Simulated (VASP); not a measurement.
## La2ZnIrO6: structure and properties in VASP

What structure does La2ZnIrO6 take at this level, and what are its properties? The steps: full relaxation (LDA), second relaxation, density, ELF and potential (LDA), band structure (LDA), total and projected DOS (LDA), optical spectrum (LDA), bands along the symmetry lines (TB-mBJ) and bands along the symmetry lines (LDA), changed input. The start is a computed cell from the Materials Project.

Main program and level: VASP 6.6.1; LDA, no spin polarisation; plane waves and PAW (La, Zn, Ir, O).

Most raw output is cut from this account.

## Step 1: The starting structure

Before any relaxation, the start is as follows. The structure is monoclinic, space group P2_1/c (No. 14). Conventional cell: a = 5.590 Å, b = 5.823 Å, c = 9.728 Å, α = 90.00°, β = 124.98°, γ = 90.00°. Nearest to La lie 8 O at 2.40 to 2.81 Å. Nearest to Zn lie 6 O at 2.10 to 2.16 Å. Ir has 6 O at 2.04 to 2.06 Å nearest. Nearest to O lie 1 Ir at 2.04 Å and 1 Zn at 2.10 Å and 2 La at 2.40 to 2.48 Å. Nearest to O lie 1 Ir at 2.06 Å and 1 Zn at 2.13 Å and 3 La at 2.42 to 2.79 Å. O has 1 Ir at 2.04 Å and 1 Zn at 2.16 Å and 3 La at 2.43 to 2.81 Å nearest. Farther neighbours and most contacts between anions are not listed.

## Step 2: Full relaxation (LDA)

Properties are meant for the cell that this level of theory prefers, so cell and atoms are relaxed first (ISIF = 3) until forces and stress are small; EDIFFG sets the threshold. LDA, the lowest rung, knows the local density alone.

File INCAR:

```
SYSTEM = La2ZnIrO6
PREC = Accurate
ENCUT = 520
EDIFF = 1E-06
NELM = 100
ISMEAR = 0
SIGMA = 0.05
LREAL = .FALSE.
ALGO = Normal
GGA = CA
NBANDS = 99
LASPH = .TRUE.
LORBIT = 11
LWAVE = .FALSE.
LCHARG = .FALSE.
KPAR = 8
IBRION = 2
NSW = 60
ISIF = 3
EDIFFG = -0.01
```

File POSCAR:

```
La2ZnIrO6
1.0
    5.5901620000      0.0000000000      0.0000000000
    0.0000000000      5.8228540000      0.0000000000
   -5.5769630000      0.0000000000      7.9705420000
La Zn Ir O
4 2 2 12
Direct
    0.7340250000      0.5595180000      0.2489770000
    0.2659750000      0.0595180000      0.2510230000
    0.7340250000      0.9404820000      0.7489770000
    0.2659750000      0.4404820000      0.7510230000
    0.5000000000      0.5000000000      0.5000000000
    0.5000000000      0.0000000000      0.0000000000
    0.0000000000      0.5000000000      0.0000000000
    0.0000000000      0.0000000000      0.5000000000
    0.8492930000      0.5280680000      0.7534780000
    0.1507070000      0.0280680000      0.7465220000
    0.1507070000      0.4719320000      0.2465220000
    0.8492930000      0.9719320000      0.2534780000
    0.6527960000      0.8021800000      0.4498040000
    0.3472040000      0.3021800000      0.0501960000
    0.3472040000      0.1978200000      0.5501960000
    0.6527960000      0.6978200000      0.9498040000
    0.7579390000      0.2089120000      0.9481210000
    0.2420610000      0.7089120000      0.5518790000
    0.2420610000      0.7910880000      0.0518790000
    0.7579390000      0.2910880000      0.4481210000
```

File KPOINTS:

```
Automatic mesh
0
Gamma
6 5 4
0 0 0
```

Potentials, in the order of the species: La, Zn, Ir and O (LDA family, release 64).

On the command line:

```bash
> mpirun -np 8 vasp_std
```

The job ended after 46 min (8 MPI ranks of Intel Xeon 6975P-C (Granite Rapids), shared host; peak memory 7.8 GiB).

This run has no spin polarisation, although Ir can carry a moment. The run keeps the 4 symmetry operations of its start, so it cannot find a distortion of lower symmetry.

The steps of the relaxation:

```csv
step,energy less that of the first step (eV),largest force (eV/Å),pressure (GPa),volume (Å³)
1,0.0000,0.2225,-11.42,259.45
2,0.3860,1.1919,16.87,226.26
3,-0.5911,0.3256,-0.80,244.65
4,-0.5927,0.3546,-0.15,243.88
5,-0.6318,0.1661,0.01,242.76
6,-0.6342,0.1686,0.09,242.39
7,-0.6455,0.1239,0.01,242.36
8,-0.6539,0.0503,-0.12,242.31
9,-0.6539,0.0508,-0.15,242.31
10,-0.6554,0.0456,0.32,241.78
11,-0.6554,0.0461,0.34,241.77
12,-0.6564,0.0391,0.19,241.88
13,-0.6574,0.0493,-0.03,242.06
14,-0.6576,0.0543,-0.10,242.15
15,-0.6582,0.0318,-0.02,242.06
16,-0.6585,0.0154,0.03,241.96
17,-0.6584,0.0366,0.16,241.76
18,-0.6586,0.0171,0.01,241.89
19,-0.6586,0.0188,0.05,241.84
20,-0.6586,0.0181,0.02,241.87
21,-0.6586,0.0178,0.03,241.88
22,-0.6587,0.0099,0.02,241.91
```

```csv
cell as run,before,after,change
a (Å),5.590,5.460,-2.3 %
b (Å),5.823,5.685,-2.4 %
c (Å),9.728,9.510,-2.2 %
volume (Å³/atom),12.97,12.10,-6.8 %
```

The atoms that moved most (Å, as changes of fractional coordinates times the final cell):

```
atom      dx      dy      dz  length
 O10   0.037  -0.038   0.013   0.055
 O11   0.037   0.038   0.013   0.055
 O12  -0.037   0.038  -0.013   0.055
  O9  -0.037  -0.038  -0.013   0.055
 O20  -0.018   0.008   0.030   0.036
 O17  -0.018  -0.008   0.030   0.036
 O19   0.018   0.008  -0.030   0.036
 O18   0.018  -0.008  -0.030   0.036
```

The relaxed structure:

```
La Zn Ir O
1.0
     5.46013    0.00000   -0.00129
     0.00000    5.68532    0.00000
    -5.44904    0.00000    7.79414
La Zn Ir O
4 2 2 12
Cartesian
  2.6527 3.1750 1.9420
  0.0829 0.3324 1.9538
  -0.0718 5.3529 5.8391
  -2.6416 2.5103 5.8508
  0.0055 2.8427 3.8964
  2.7301 0.0000 -0.0006
  0.0000 2.8427 0.0000
  -2.7245 0.0000 3.8971
  0.4948 2.9641 5.8582
  -3.2082 0.1215 5.8317
  -0.4837 2.7212 1.9347
  3.2193 5.5639 1.9611
  1.1104 4.5449 3.5320
  1.6252 1.7023 0.3637
  -1.0993 1.1404 4.2608
  -1.6142 3.9830 7.4291
  -1.0461 1.1798 7.4184
  -1.6674 4.0225 4.2715
  1.0571 4.5055 0.3744
  1.6785 1.6628 3.5214
```

Numbers from this step:

```
electrons                       : 158
bands                           : 99
irreducible k points            : 42
symmetry operations             : 4
free energy (TOTEN)             : -162.0186 eV
energy at zero smearing         : -162.0074 eV
Fermi energy                    : 7.318 eV
pressure                        : 0.01893 GPa
metallic                        : yes
SCF cycles over all ionic steps : 223
```

It ends with a largest force of 0.010 eV/Å and a pressure of 0.02 GPa.

## Step 3: Second relaxation

The basis stayed that of the start cell while the cell moved. A rerun from the cell reached resets it; the error of the finite cutoff stays.

INCAR is that of step 2.

File POSCAR:

```
La2ZnIrO6
1.0
    5.4601286630      0.0000000000     -0.0012903367
    0.0000000000      5.6853172159      0.0000000000
   -5.4490446291      0.0000000000      7.7941421253
La Zn Ir O
4 2 2 12
Direct
    0.7346167706      0.5584615570      0.2492856674
    0.2653832294      0.0584615570      0.2507143326
    0.7346167706      0.9415384430      0.7492856674
    0.2653832294      0.4415384430      0.7507143326
    0.5000000000      0.5000000000      0.5000000000
    0.5000000000      0.0000000000      0.0000000000
    0.0000000000      0.5000000000      0.0000000000
    0.0000000000      0.0000000000      0.5000000000
    0.8408482302      0.5213640216      0.7517551616
    0.1591517698      0.0213640216      0.7482448384
    0.1591517698      0.4786359784      0.2482448384
    0.8408482302      0.9786359784      0.2517551616
    0.6557133287      0.7994175567      0.4532746962
    0.3442866713      0.2994175567      0.0467253038
    0.3442866713      0.2005824433      0.5467253038
    0.6557133287      0.7005824433      0.9532746962
    0.7584099427      0.2075213022      0.9519222475
    0.2415900573      0.7075213022      0.5480777525
    0.2415900573      0.7924786978      0.0480777525
    0.7584099427      0.2924786978      0.4519222475
```

KPOINTS is that of step 2.

On the command line:

```bash
> mpirun -np 8 vasp_std
```

Wall time 3.6 min (8 MPI ranks); peak memory 6.9 GiB.

Little changed from the start: no atom moved by 0.005 Å and no cell edge by 0.1 %.

Numbers from this step:

- free energy (TOTEN): -161.9986 eV
- energy at zero smearing: -161.9873 eV
- Fermi energy: 7.319 eV
- pressure: 0.05384 GPa
- SCF cycles over all ionic steps: 21

It ends with a largest force of 0.009 eV/Å and a pressure of 0.05 GPa. The volume moved by under 0.01 %: the run met its threshold at the first step.

## Step 4: Density, ELF and potential (LDA)

A single point on the relaxed cell gives a clean self-consistent state, with density, ELF and potential written out.

Changes to INCAR since step 3:

```diff
@@ -14,7 +14,5 @@
 LWAVE = .FALSE.
-LCHARG = .FALSE.
-KPAR = 8
-IBRION = 2
-NSW = 60
-ISIF = 3
-EDIFFG = -0.01
+LCHARG = .TRUE.
+ISIF = 2
+LELF = .TRUE.
+LVHAR = .TRUE.
```

POSCAR is that of step 3.

KPOINTS is that of step 3.

On the command line:

```bash
> mpirun -np 8 vasp_std
```

Wall time 4.3 min (8 MPI ranks); peak memory 3 GiB.

Numbers from this step:

```yaml
electronic_steps: 26
bands: 104
fermi_energy: 7.318 eV
pressure: 0.05477 GPa
```

Valence electrons inside each PAW sphere by angular momentum. Sphere charges, by row:

| atom | s (e) | p (e) | d (e) | f (e) | tot (e) |
| --- | --- | --- | --- | --- | --- |
| La1 | 2.033 | 5.697 | 0.638 | 0.263 | 8.63 |
| La2 | 2.033 | 5.697 | 0.638 | 0.263 | 8.63 |
| La3 | 2.033 | 5.697 | 0.638 | 0.263 | 8.63 |
| La4 | 2.033 | 5.697 | 0.638 | 0.263 | 8.63 |
| Zn5 | 0.429 | 0.483 | 9.933 | 0 | 10.84 |
| Zn6 | 0.429 | 0.483 | 9.933 | 0 | 10.84 |
| Ir7 | 0.624 | 0.85 | 6.946 | 0 | 8.421 |
| Ir8 | 0.624 | 0.85 | 6.946 | 0 | 8.421 |
| O9 | 1.551 | 3.453 | 0 | 0 | 5.004 |
| O10 | 1.551 | 3.453 | 0 | 0 | 5.004 |
| O11 | 1.551 | 3.453 | 0 | 0 | 5.004 |
| O12 | 1.551 | 3.453 | 0 | 0 | 5.004 |
| O13 | 1.549 | 3.439 | 0 | 0 | 4.988 |
| O14 | 1.549 | 3.439 | 0 | 0 | 4.988 |
| O15 | 1.549 | 3.439 | 0 | 0 | 4.988 |
| O16 | 1.549 | 3.439 | 0 | 0 | 4.988 |
| O17 | 1.549 | 3.439 | 0 | 0 | 4.989 |
| O18 | 1.549 | 3.439 | 0 | 0 | 4.989 |
| O19 | 1.549 | 3.439 | 0 | 0 | 4.989 |
| O20 | 1.549 | 3.439 | 0 | 0 | 4.989 |

Valence density in the ac plane at fractional y = 0.000, with atoms of Zn and Ir and O within 0.2 Å of it. It is the smooth field of the valence electrons, not physical close to the nuclei.

Ten steps, logarithmic in the rise over the least value, from '0' (0 e/Å³) to '9' (16 e/Å³), each cell a mean:
```
000015897410000
000024663101110
100122210011222
112333100124443
235653101345543
368752002454543
477631014545432
455310024554312
333210123332112
344321111110013
554321100000134
654210000001345
553100000112455
431000011112444
210012221112333
311244431001344
323455431013566
334545420025786
245454300146763
245543100245531
233321001222100
111110124421000
000011378731000
000013799720000
```
Columns run along a (5.5 Å), rows up along c (9.5 Å). Atoms in or near the plane, at fractional coordinates: Zn at (0.50, 0.00), Ir at (0.00, 0.50), O at (0.16, 0.75), O at (0.84, 0.25).

ELF in the ac plane at fractional y = 0.000, with atoms of Zn and Ir and O within 0.2 Å of it. It is the smooth field of the valence electrons, not physical close to the nuclei.

Ten even steps from '0' (0.00) to '9' (0.87), each cell a mean:
```
011111000111210
000011011111111
201122110012465
225775200148998
279897302799997
696796117987994
986862039988953
888520048999624
553321026885113
103421112320023
002322100001242
002222100112320
024211001222300
142100111123410
320146631113322
621699961012477
726999971026889
549879960169669
389889710488797
499996101589862
588631001234310
232111111111000
001111100011000
012111000011110
```
Columns run along a (5.5 Å), rows up along c (9.5 Å). Atoms in or near the plane, at fractional coordinates: Zn at (0.50, 0.00), Ir at (0.00, 0.50), O at (0.16, 0.75), O at (0.84, 0.25).

Electrostatic potential energy in the ac plane at fractional y = 0.000, with atoms of Zn and Ir and O within 0.2 Å of it. With pseudopotentials it is smooth inside the atoms' cores, unlike the true potential.

Values in eV, 24 rows by 15 columns, each cell a mean:
```
  2   3   3   2  -3 -10  -8  -7  -9  -8  -1   3   3   2   2
  0   1   2   1  -5 -10 -10 -10  -8  -1   1   1   0  -2  -2
 -3   0   2   1  -3  -7  -7  -4   0   1  -1  -5 -10 -12  -8
 -5   0   1  -3  -3  -1   1   2   1  -3 -12 -29 -41 -35 -17
 -3  -3 -25 -41 -20   1   3   2  -3 -16 -47 -73 -76 -52 -18
 -3 -32 -52 -51 -17   2   2  -1 -13 -46 -78 -81 -78 -42 -10
-11 -49 -54 -29  -1   3   1  -6 -27 -67 -81 -79 -54 -17  -3
 -7 -24 -15  -2   1   1  -1  -9 -30 -58 -63 -43 -17  -4   0
 -5 -10 -10  -5  -1   1  -1  -7 -17 -24 -20 -10  -3   1   0
-23 -31 -25 -12  -2   1   0  -3  -6  -6  -3   0   1   0  -8
-48 -47 -33 -13  -1   2   2   1   0   1   2   2   0 -11 -32
-59 -49 -28  -7   1   3   3   2   2   3   3   1  -9 -31 -51
-51 -33 -11   0   2   2   2   2   2   3   2  -3 -20 -42 -55
-29 -11  -1   2   1  -1  -2  -2   0   2   0  -6 -22 -37 -41
 -6   0   1  -1  -6 -11 -12  -8  -3   0   0  -4 -13 -19 -16
 -1   1  -3 -13 -31 -43 -35 -16  -5   0   1  -1  -4  -8  -7
 -2  -3 -18 -50 -75 -77 -51 -17  -3   1   2  -1 -23 -46 -31
 -2 -13 -49 -79 -81 -77 -39  -9  -1   2   1 -24 -53 -53 -25
 -6 -28 -68 -81 -79 -51 -16  -3   2   3  -5 -41 -53 -33  -3
-10 -31 -57 -61 -41 -15  -3   1   2   2  -3 -17 -13  -1  -1
 -8 -17 -23 -18  -9  -2   1   1  -1  -3  -3  -1   1   2  -1
 -3  -5  -5  -2   0   1  -1  -6 -10 -10  -8  -2   2   2   0
  1   1   1   2   2  -1  -8 -10  -9 -10  -9  -1   2   3   2
  2   3   3   3   0  -7 -10  -6  -7 -10  -6   1   3   3   3
```
Columns run along a (5.5 Å; values clipped at the 3rd and 97th percentile), rows up along c (9.5 Å). Atoms in or near the plane, at fractional coordinates: Zn at (0.50, 0.00), Ir at (0.00, 0.50), O at (0.16, 0.75), O at (0.84, 0.25).

In this run the pressure is 0.05 GPa, small enough to go on.

## Step 5: Band structure (LDA)

The mesh alone shows little of the dispersion and can miss band extrema, so KPOINTS_OPT adds a path through the symmetry points after the self-consistent cycle.

File INCAR:

```
SYSTEM = La2ZnIrO6
PREC = Accurate
ENCUT = 520
EDIFF = 1E-06
NELM = 100
ISMEAR = 0
SIGMA = 0.05
LREAL = .FALSE.
ALGO = Normal
GGA = CA
NBANDS = 123
LASPH = .TRUE.
LORBIT = 11
LWAVE = .FALSE.
LCHARG = .FALSE.
KPAR = 8
```

POSCAR is that of step 4.

KPOINTS is that of step 4.

File KPOINTS_OPT:

```
Line mode
12
Line-mode
Reciprocal
  0.00000000   0.00000000   0.00000000 GAMMA
  0.00000000   0.00000000  -0.50000000 Y

  0.00000000   0.00000000  -0.50000000 Y
 -0.49958521   0.00000000  -0.00126045 H

 -0.49958521   0.00000000  -0.00126045 H
 -0.50000000   0.00000000   0.00000000 C

 -0.50000000   0.00000000   0.00000000 C
 -0.50000000  -0.50000000   0.00000000 E

 -0.50000000  -0.50000000   0.00000000 E
 -0.50041479  -0.50000000   0.00126045 M1

 -0.50041479  -0.50000000   0.00126045 M1
 -0.50000000  -0.50000000   0.50000000 A

 -0.50000000  -0.50000000   0.50000000 A
 -0.50000000   0.00000000   0.50000000 X

 -0.50000000   0.00000000   0.50000000 X
 -0.50041479   0.00000000   0.00126045 H1

 -0.49958521  -0.50000000  -0.00126045 M
  0.00000000  -0.50000000  -0.50000000 D

  0.00000000  -0.50000000  -0.50000000 D
  0.00000000  -0.50000000   0.00000000 Z

  0.00000000   0.00000000  -0.50000000 Y
  0.00000000  -0.50000000  -0.50000000 D
```

On the command line:

```bash
> mpirun -np 8 vasp_std
```

It took 13 min on 8 MPI ranks; peak memory 13 GiB.

Spin-orbit coupling is off here; with elements this heavy it splits and shifts levels by tenths of an eV or more.

This step gave:

```yaml
electronic_steps: 18
bands: 123
fermi_energy: 7.319 eV
pressure: 0.04197 GPa
```

Electronic bands along the path, in eV, zero at the Fermi level; # counts the bands kept:

```csv
point,#48,#49,#50,#51,#52,#53,#54,#55
Γ,-0.31,-0.24,-0.06,0.00,0.18,2.25,3.23,3.40
0.55 of the way,-0.28,-0.28,-0.14,0.00,0.14,2.40,3.16,3.32
Y,-0.43,-0.20,-0.20,0.05,0.05,2.75,2.75,3.40
0.55 of the way,-0.48,-0.29,-0.08,-0.08,0.09,2.84,2.93,3.17
H,-0.57,-0.40,-0.20,-0.11,0.13,2.92,3.04,3.05
0.45 of the way,-0.57,-0.40,-0.20,-0.11,0.13,2.92,3.04,3.05
C,-0.57,-0.40,-0.20,-0.11,0.13,2.92,3.04,3.05
0.45 of the way,-0.34,-0.33,-0.12,-0.06,0.01,2.78,2.81,3.06
E,-0.37,-0.12,-0.12,0.05,0.05,2.58,2.58,3.10
0.45 of the way,-0.37,-0.12,-0.12,0.05,0.05,2.58,2.58,3.10
M1,-0.37,-0.12,-0.12,0.05,0.05,2.58,2.58,3.10
0.55 of the way,-0.47,-0.22,-0.22,0.20,0.20,2.35,2.35,3.35
A,-0.54,-0.25,-0.25,0.27,0.27,2.26,2.26,3.51
0.45 of the way,-0.45,-0.19,-0.19,0.13,0.13,2.44,2.44,3.38
X,-0.39,-0.14,-0.14,-0.04,-0.04,2.96,2.96,3.06
0.45 of the way,-0.41,-0.29,-0.15,-0.09,0.07,2.98,2.99,3.01
H1,-0.57,-0.40,-0.20,-0.11,0.13,2.92,3.04,3.05
jump to M,-0.37,-0.12,-0.12,0.05,0.05,2.58,2.58,3.10
0.55 of the way,-0.31,-0.23,-0.23,-0.03,-0.03,2.69,2.69,2.99
D,-0.38,-0.27,-0.27,-0.06,-0.06,2.75,2.75,2.92
0.55 of the way,-0.33,-0.21,-0.21,-0.08,-0.08,2.74,2.74,2.94
Z,-0.28,-0.17,-0.17,-0.09,-0.09,2.73,2.73,2.96
jump to Y,-0.43,-0.20,-0.20,0.05,0.05,2.75,2.75,3.40
0.55 of the way,-0.34,-0.18,-0.18,-0.08,-0.08,2.84,2.84,3.05
D,-0.38,-0.27,-0.27,-0.06,-0.06,2.75,2.75,2.92
```

Of the projections kept (La, Zn, Ir, O), the largest for each band there; the rest of the weight can lie on other orbitals:

| point | #48 | #49 | #50 | #51 | #52 | #53 | #54 | #55 |
| --- | --- | --- | --- | --- | --- | --- | --- | --- |
| Γ | Ir 0.62 | Ir 0.57 | Ir 0.58 | Ir 0.58 | Ir 0.56 | Ir 0.54 | La 0.55 | La 0.54 |
| Y | Ir 0.62 | Ir 0.59 | Ir 0.59 | Ir 0.59 | Ir 0.59 | Ir 0.51 | Ir 0.51 | La 0.56 |
| H | Ir 0.65 | Ir 0.62 | Ir 0.65 | Ir 0.62 | Ir 0.57 | Ir 0.50 | Ir 0.52 | Ir 0.55 |
| C | Ir 0.65 | Ir 0.62 | Ir 0.65 | Ir 0.62 | Ir 0.57 | Ir 0.50 | Ir 0.52 | Ir 0.55 |
| E | Ir 0.64 | Ir 0.60 | Ir 0.60 | Ir 0.54 | Ir 0.54 | Ir 0.52 | Ir 0.52 | Ir 0.44 |
| M1 | Ir 0.64 | Ir 0.60 | Ir 0.60 | Ir 0.54 | Ir 0.54 | Ir 0.52 | Ir 0.52 | Ir 0.44 |

There is no gap at this level.

## Step 6: Total and projected DOS (LDA)

A density of states needs more k-points than a total energy; ISMEAR = -5 takes tetrahedra, and LORBIT projects the states on the PAW spheres. The mesh is finer than in the run before.

Changes to INCAR since step 5:

```diff
@@ -5,3 +5,3 @@
 NELM = 100
-ISMEAR = 0
+ISMEAR = -5
 SIGMA = 0.05
@@ -16 +16,2 @@
 KPAR = 8
+NEDOS = 2001
```

POSCAR is that of step 5.

File KPOINTS:

```
Automatic mesh
0
Gamma
9 7 5
0 0 0
```

On the command line:

```bash
> mpirun -np 8 vasp_std
```

Run time: 8 min. Hardware: 8 MPI ranks; peak memory 14 GiB.

The DOS at the Fermi level is high for the number of transition-metal atoms. It is one value on this mesh and may be a narrow spike; if it stands, a magnetic instability is possible, which a run without spin can't show. With tetrahedra the forces and stress of a metal are not exact derivatives of the energy.

This step gave:

- irreducible k points: 92
- free energy (TOTEN): -161.9891 eV
- Fermi energy: 7.320 eV
- pressure: 0.03788 GPa
- DOS at the Fermi level: 18.50 states/eV/cell

The density of states has structure finer than the step of the table below, so its rows give means over 0.5 eV, whole bins alone (the curve runs from -12.0 to 3.53 eV). Peaks (eV: height): total -6.00: 48.4, -5.17: 23.7, -2.77: 23.2, -0.20: 24.9; O p -2.77: 13.9, -2.43: 13.2, -2.27: 13.9, -1.77: 10.4; Ir d -5.17: 5.98, -0.36: 9.51, -0.20: 13.2, 3.12: 4.94; Zn d -6.00: 35.0; La d -5.17: 0.633, -2.93: 0.802, -0.12: 0.529, 3.12: 0.485.

States under -12.0 eV and over 3.5 eV are left out. Table of density of states by energy, zero at the Fermi level; means over each step; values in states/eV/cell:

```
energy (eV)   total      O p    Ir d    Zn d     La d     La f
       -8.5       0        0       0       0        0        0
       -8.0   0.295    0.114  0.0518  0.0128  0.00333  0.00126
       -7.5    7.19     2.71    1.16   0.699   0.0835   0.0272
       -7.0    12.3     3.82    1.71    4.16   0.0967   0.0275
       -6.5    12.6     3.40    1.46    4.81    0.159   0.0287
       -6.0    26.1     4.50    1.41    15.5    0.299   0.0498
       -5.5    15.4     5.00    2.80    3.05    0.405   0.0699
       -5.0    18.3     6.09    4.19    2.59    0.438   0.0999
       -4.5    4.68     1.89   0.553   0.665    0.136   0.0287
       -4.0    12.9     5.59   0.754    2.12    0.625    0.123
       -3.5    16.5     8.40   0.526    1.62    0.631    0.257
       -3.0    19.4     11.2   0.430    1.06    0.726    0.385
       -2.5    19.3     11.8   0.438   0.963    0.460    0.352
       -2.0    16.8     10.4   0.360    1.61    0.256    0.218
       -1.5    2.19     1.33  0.0226   0.326   0.0234   0.0204
       -1.0       0        0       0       0        0        0
       -0.5    8.82     2.28    4.69   0.116    0.190    0.151
        0.0    15.1     4.52    7.79   0.174    0.315    0.236
        0.5  0.0652   0.0229  0.0319  7.0e-4   7.5e-4  0.00114
        1.0       0        0       0       0        0        0
        1.5       0        0       0       0        0        0
        2.0  0.0357  0.00583  0.0168  1.0e-4   8.2e-4  0.00122
        2.5    4.81    0.794    2.18  0.0202    0.154    0.319
        3.0    8.35     1.38    3.29  0.0710    0.344     1.57
```

The finer mesh and the other smearing move the Fermi level by +0.00 eV from the 6×5×4 run, a small shift, which tests the Fermi level alone. Of the states within 0.3 eV of the Fermi level, the largest shares in the PAW spheres are Ir d 52 % and O p 30 %. The rest lies in smaller channels or between the spheres.

(Continued in part 2 of 2.)

[Lines on the potential files, build, host, timing and source positions are cut from VASP's logs without a mark.]

[Logs are printed without paths, hosts, clocks, repeated set-up lines and the standing remarks that a program may print on its own settings, such as how far it seeks lower states.]

[Hosts, paths, dates, database ids (printed as entryN), source tags and the programs' standing remarks are cut or masked in the printed files.]

[A measured line is paired with the nearest computed mode of its activity, which favours agreement.]

[In band tables of VASP the shares of atoms and orbitals are scaled to a sum of 1 inside the atoms' spheres.]
